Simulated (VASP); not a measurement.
# InH₂SeCl: constrained RPA: how the levels kept from screening move one pair's Coulomb integrals

InH₂SeCl, molecule in box, 5 atoms in the cell. PBE, constrained RPA for the effective Coulomb interaction; PAW potentials Cl_GW, In_d_GW, Se_GW, H_GW (PBE set).

Room added around the molecule (Å): 8; Target states: HOMO and LUMO; Empty bands asked for: 403; Cutoff of the response function (eV): 80.

## Input

INCAR.step1:
```
ALGO     = Normal         # electronic algorithm
EDIFF    = 1E-7           # SCF threshold, eV
ENCUT    = 420            # plane-wave cutoff, eV
GGA      = PE             # functional
ISMEAR   = -1             # smearing method
LASPH    = T              # aspherical terms in the spheres
LCHARG   = F              # write CHGCAR
LWAVE    = T              # write WAVECAR
NELM     = 150            # most SCF steps
PREC     = Accurate       # precision mode
SIGMA    = 0.02           # smearing width, eV
```

INCAR.step2, as INCAR.step1 but for:
```
- NELM = 150
+ LOPTICS = T
+ NBANDS = 417
+ NELM = 40
+ NELMIN = 12
```

INCAR.step3:
```
ALGO     = CRPA           # electronic algorithm
ENCUT    = 420            # plane-wave cutoff, eV
ENCUTGW  = 80             # cutoff of the response function
GGA      = PE             # functional
ISMEAR   = -1             # smearing method
LASPH    = T              # aspherical terms in the spheres
LCHARG   = F              # write CHGCAR
LOCALIZED_BASIS= BLOCH        
LWAVE    = F              # write WAVECAR
NBANDS   = 420            # bands
NTARGET_STATES= 14 15        
PREC     = Accurate       # precision mode
PRECFOCK = Fast         
SIGMA    = 0.02           # smearing width, eV
```

INCAR.step4, as INCAR.step3 but for:
```
+ NCRPA_BANDS = 14 15
```

INCAR.step5 to INCAR.step6 change the same tag again: NCRPA_BANDS = 13 14 15 16, 12 13 14 15 16 17.

KPOINTS:
```
k-points
0
Gamma
  1 1 1
```

POSCAR:
```
InH2SeCl
1.0
   12.9000000000      0.0000000000      0.0000000000
    0.0000000000      9.3700000000      0.0000000000
    0.0000000000      0.0000000000     11.1000000000
Cl In Se H
1 1 1 2
Direct
    0.3098914700      0.5010832500      0.6003783800
    0.4702945700      0.4885752400      0.5044864800
    0.6110697700      0.5732070400      0.6395495500
    0.4760697700      0.4267929600      0.3604504500
    0.6901085300      0.5471238000      0.5467027000
```

Commands (each step's output is kept before the next begins):
```
cat potpaw_PBE.64/Cl_GW/POTCAR potpaw_PBE.64/In_d_GW/POTCAR potpaw_PBE.64/Se_GW/POTCAR potpaw_PBE.64/H_GW/POTCAR > POTCAR
cp INCAR.step1 INCAR
mpirun -np 4 vasp_std > vasp.out
cp INCAR.step2 INCAR
mpirun -np 4 vasp_std > vasp.out
cp INCAR.step3 INCAR
mpirun -np 4 vasp_std > vasp.out
rm WFULL*.tmp
cp INCAR.step4 INCAR
mpirun -np 4 vasp_std > vasp.out
rm WFULL*.tmp
cp INCAR.step5 INCAR
mpirun -np 4 vasp_std > vasp.out
rm WFULL*.tmp
cp INCAR.step6 INCAR
mpirun -np 4 vasp_std > vasp.out
```

## Result

- Smallest screened Coulomb mean in the table (eV): 5.85
- Largest (eV): 5.96

The same integrals with different levels kept from screening:

| Transitions left out of the screening | Number of target states | Screened Coulomb mean (eV) | Screened exchange between states (eV) | Bare exchange between states (eV) |
|---|---|---|---|---|
| nothing | 2 | 5.85 | 0.25 | 0.64 |
| HOMO and LUMO (bands 14 to 15) | 2 | 5.89 | 0.33 | 0.64 |
| HOMO-1 to LUMO+1 (bands 13 to 16) | 2 | 5.93 | 0.35 | 0.64 |
| HOMO-2 to LUMO+2 (bands 12 to 17) | 2 | 5.96 | 0.35 | 0.64 |

Target levels:

| Band | Energy (eV) | Occupation |
|---|---|---|
| 14 | -5.90 | 1.00 |
| 15 | -1.92 | 0.00 |

Limits: another level lies only 0.05 eV from the targets, so small changes of the settings can swap it in.

VASP 6.6.1 took 219 s on 4 cores (Intel Xeon Platinum 8488C (Sapphire Rapids)), a shared host.
